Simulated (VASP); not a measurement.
A (110) film of ZnS (zinc blende), modelled as a bulk cell without vacuum, under uniaxial in-plane strain along [001]. The other in-plane axis is held fixed, normal axis and ions are relaxed with PBEsol. Gaps from mBJ in VASP (PAW), over mesh and path in the film cell's folded zone.

```json
[
 {"strain (%)": "-1", "gap (eV)": "3.781"},
 {"strain (%)": "+1", "gap (eV)": "3.755"}
]
```

Q: Take the line through the two rows and predict the gap at +2 %.

A: The slope is -0.013 eV per cent, which gives 3.768 + (-0.013)(+2) = 3.74 eV. The run gave 3.707 eV, below the line: the gap doesn't change linearly over this range.

Runs of the series that failed, ran out of time, didn't relax or are held back are left out.

The compound is ZnS in the zinc blende structure.
